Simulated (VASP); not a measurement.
KCl in VASP 6.6.1, single-point calculation

INCAR

```
LREAL = .FALSE.
LWAVE = .FALSE.
LASPH = .TRUE.
METAGGA = R2SCAN
ISIF = 2
SIGMA = 0.01
EDIFF = 1E-7
NSW = 0
ALGO = Normal
ENCUT = 520
NBANDS = 15
PREC = Accurate
IBRION = -1
NELM = 61
ISMEAR = 0
LCHARG = .FALSE.
```

KPOINTS

```
KPOINTS created by Atomic Simulation Environment
0
Gamma
1 1 1
0 0 0
```

POSCAR

```
K  Cl
 1.0000000000000000
     0.0000000000000000    3.6475741436000000    3.6475741436000000
     3.6475741436000000    0.0000000000000000    3.6475741436000000
     3.6475741436000000    3.6475741436000000    0.0000000000000000
 K   Cl
   1   1
Cartesian
  0.0000000000000000  0.0000000000000000  0.0000000000000000
  1.8237870718000000  1.8237870718000000  1.8237870718000000
```

The recommended PBE PAW datasets give the neutral cell 16 valence electrons.

Command

```
mpirun -np 1 vasp_std
```

OSZICAR

```
N       E                     dE             d eps       ncg     rms          rms(c)
DAV:   1     0.106266139590E+03    0.10627E+03   -0.70980E+03    30   0.945E+02
DAV:   2    -0.118089021726E+02   -0.11808E+03   -0.10679E+03    37   0.238E+02
DAV:   3    -0.199882275627E+02   -0.81793E+01   -0.81277E+01    37   0.562E+01
DAV:   4    -0.202634613153E+02   -0.27523E+00   -0.27491E+00    60   0.104E+01
DAV:   5    -0.202641731332E+02   -0.71182E-03   -0.71181E-03    37   0.513E-01    0.355E+00
DAV:   6    -0.157392828763E+02    0.45249E+01   -0.14439E+00    30   0.931E+00    0.281E+00
DAV:   7    -0.156519309417E+02    0.87352E-01   -0.49484E-01    44   0.326E+00    0.176E+00
DAV:   8    -0.156982724710E+02   -0.46342E-01   -0.19097E-02    37   0.105E+00    0.533E-01
DAV:   9    -0.157313616145E+02   -0.33089E-01   -0.15134E-02    37   0.864E-01    0.291E-01
DAV:  10    -0.157385828614E+02   -0.72212E-02   -0.20369E-03    44   0.307E-01    0.539E-02
DAV:  11    -0.157404060774E+02   -0.18232E-02   -0.57354E-04    30   0.189E-01    0.274E-02
DAV:  12    -0.157405463354E+02   -0.14026E-03   -0.69908E-05    37   0.674E-02    0.617E-03
DAV:  13    -0.157405500679E+02   -0.37325E-05   -0.35184E-06    60   0.133E-02    0.434E-03
DAV:  14    -0.157405507380E+02   -0.67005E-06   -0.31293E-07    44   0.455E-03    0.133E-03
DAV:  15    -0.157405509077E+02   -0.16970E-06   -0.10966E-07    36   0.259E-03    0.478E-04
DAV:  16    -0.157405510176E+02   -0.10990E-06   -0.23075E-08    22   0.160E-03    0.433E-04
DAV:  17    -0.157405510719E+02   -0.54282E-07   -0.40382E-09    36   0.560E-04
   1 F= -.15740551E+02 E0= -.15740551E+02  d E =-.151034E-19
```

From OUTCAR

```
k-points           NKPTS =      1   k-points in BZ     NKDIM =      1   number of bands    NBANDS=     15

   NELECT =      16.0000    total number of electrons

   dimension x,y,z NGX =    40 NGY =   40 NGZ =   40
   dimension x,y,z NGXF=    80 NGYF=   80 NGZF=   80

  energy-cutoff  :      520.00
  volume of cell :       97.06
      direct lattice vectors                 reciprocal lattice vectors
     0.000000000  3.647574144  3.647574144    -0.137077406  0.137077406  0.137077406
     3.647574144  0.000000000  3.647574144     0.137077406 -0.137077406  0.137077406
     3.647574144  3.647574144  0.000000000     0.137077406  0.137077406 -0.137077406

 k-points in reciprocal lattice and weights: KPOINTS created by Atomic Simulation Env
   0.00000000  0.00000000  0.00000000       1.000

 E-fermi :  -3.4353

 k-point     1 :       0.0000    0.0000    0.0000
  band No.  band energies     occupation
      1     -32.5338      2.00000
      2     -15.6632      2.00000
      3     -15.2367      2.00000
      4     -15.2367      2.00000
      5     -15.2367      2.00000
      6      -3.4998      2.00000
      7      -3.4998      2.00000
      8      -3.4998      2.00000
      9       1.7839      0.00000
     10       6.2456      0.00000
     11       6.2456      0.00000
     12       7.1251      0.00000
     13       7.1251      0.00000
     14       7.1251      0.00000
     15       8.2442      0.00000

  Total       -0.4787090     -0.4787090     -0.4787090     -0.0000000      0.0000000     -0.0000000
  in kB       -7.9020497     -7.9020497     -7.9020497     -0.0000000      0.0000000     -0.0000000
  external PRESSURE =      -7.9020497 kB  Pullay stress =       0.0000000 kB

 POSITION                                       TOTAL-FORCE (eV/Angst)
 -----------------------------------------------------------------------------------
      0.00000      0.00000      0.00000         0.000000      0.000000      0.000000
      1.82379      1.82379      1.82379        -0.000000     -0.000000     -0.000000
 -----------------------------------------------------------------------------------
    total drift:                               -0.000000     -0.000000     -0.000000

  FREE ENERGIE OF THE ION-ELECTRON SYSTEM (eV)
  ---------------------------------------------------
  free  energy   TOTEN  =       -15.7405510719 eV

  energy  without entropy=      -15.7405510719  energy(sigma->0) =      -15.74055107
```

It converged. Results: gap between bands v and c on the k mesh 5.28 eV; least direct gap on the k mesh 5.28 eV; pressure -0.8 GPa. Band v is the last that the valence electrons fill when counted band by band, and c is the next.

These settings aren't sound, so the numbers aren't properties of the crystal.

The fault: one k point for a small cell.

On sound settings r²SCAN gives a gap of 5.15 eV on its mesh and a pressure of -1.1 GPa for the intended cell. This run's energy (σ→0) differs from it by 221 meV an atom.

The run took about 18 s on one core of a shared host (Intel Xeon Platinum 8488C) and held 0.24 GiB at most.
